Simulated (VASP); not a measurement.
A periodic (110) film of InP (zinc blende) under uniaxial in-plane strain along [001], the other in-plane axis held at its unstrained length, normal axis and ions relaxed with LDA. Gaps from mBJ in VASP (PAW), over mesh and path in the film cell's folded zone.

Unless said otherwise, spin-orbit coupling is left out, though it shifts the bands of the heavy elements here.

```json
[
 {"strain (%)": "-1", "gap (eV)": "1.735"},
 {"strain (%)": "+1", "gap (eV)": "1.698"}
]
```

Task: Take the line through the two rows and predict the gap at -2 %.

Result: The slope is -0.019 eV per cent, which gives 1.716 + (-0.019)(-2) = 1.75 eV. The run gave 1.72 eV, -0.03 eV from the line.

The compound is InP in the zinc blende structure.
